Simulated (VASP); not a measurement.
Level of theory: PW91 GGA, VASP's PBE PAW potentials (set 64) (plane waves; VASP 6.6.1).

Input for VASP

### POSCAR
```
K
1
   -2.6400000000     2.6400000000     2.6400000000
    2.6400000000    -2.6400000000     2.6400000000
    2.6400000000     2.6400000000    -2.6400000000
K
1
Direct
  0.0000000000   0.0000000000   0.0000000000
```

### INCAR
```
SYSTEM = K
PREC = Accurate
ENCUT = 520
EDIFF = 1E-6
NELM = 100
ALGO = Normal
LREAL = .FALSE.
LASPH = .TRUE.
ISMEAR = 1
SIGMA = 0.1
GGA = 91
LWAVE = .FALSE.
LCHARG = .FALSE.
IBRION = 2
ISIF = 3
NSW = 60
EDIFFG = -0.01
```

### KPOINTS
```
Automatic
0
Gamma
 9 9 9
```

POTCAR, in this order: K_sv (PBE.64 set). Program: vasp_std.

The resulting files:

**OSZICAR**
```
       N       E                     dE             d eps       ncg     rms          rms(c)
DAV:   1     0.446025311026E+02    0.44603E+02   -0.36608E+03   560   0.866E+02
DAV:   2     0.395825346446E+00   -0.44207E+02   -0.44011E+02   568   0.210E+02
DAV:   3    -0.102737883529E+01   -0.14232E+01   -0.14189E+01   928   0.339E+01
DAV:   4    -0.104892236629E+01   -0.21544E-01   -0.21516E-01   920   0.338E+00
DAV:   5    -0.104902884823E+01   -0.10648E-03   -0.10648E-03   912   0.190E-01    0.215E+00
DAV:   6    -0.104933252884E+01   -0.30368E-03   -0.14192E-03   968   0.280E-01    0.132E+00
DAV:   7    -0.105021529259E+01   -0.88276E-03   -0.34906E-03   832   0.440E-01    0.510E-02
DAV:   8    -0.105033703633E+01   -0.12174E-03   -0.14954E-04   848   0.154E-01    0.193E-02
DAV:   9    -0.105036626424E+01   -0.29228E-04   -0.33613E-05   824   0.484E-02    0.846E-03
DAV:  10    -0.105036598341E+01    0.28083E-06   -0.39341E-06   912   0.184E-02
   1 F= -.10503660E+01 E0= -.10502245E+01  d E =-.105037E+01
```

**OUTCAR**
```
------------------------ aborting loop because EDIFF is reached ----------------------------------------
  FORCE on cell =-STRESS in cart. coord.  units (eV):
  Direction    XX          YY          ZZ          XY          YZ          ZX
  --------------------------------------------------------------------------------------
  Total       -0.0041658     -0.0041658     -0.0041658     -0.0000000     -0.0000000      0.0000000
  in kB       -0.0906848     -0.0906848     -0.0906848     -0.0000000     -0.0000000      0.0000000
  external PRESSURE =      -0.0906848 kB  Pullay stress =       0.0000000 kB
  volume of cell :       73.60
      direct lattice vectors                 reciprocal lattice vectors
    -2.640000000  2.640000000  2.640000000     0.000000000  0.189393939  0.189393939
     2.640000000 -2.640000000  2.640000000     0.189393939  0.000000000  0.189393939
     2.640000000  2.640000000 -2.640000000     0.189393939  0.189393939  0.000000000
 POSITION                                       TOTAL-FORCE (eV/Angst)
 -----------------------------------------------------------------------------------
      0.00000      0.00000      0.00000        -0.000000      0.000000     -0.000000
 -----------------------------------------------------------------------------------
    total drift:                               -0.000000     -0.000000      0.000000
  FREE ENERGIE OF THE ION-ELECTRON SYSTEM (eV)
  ---------------------------------------------------
  free  energy   TOTEN  =        -1.0503659834 eV

  energy  without entropy=       -1.0499413839  energy(sigma->0) =       -1.05022445

 reached required accuracy - stopping structural energy minimisation
```
(Selected blocks of OUTCAR.)

The compound is K in the bcc structure. The relaxation of the cell stopped at its first step, as the starting cell already met EDIFFG, so the lattice constant is still the starting 5.28 Å.
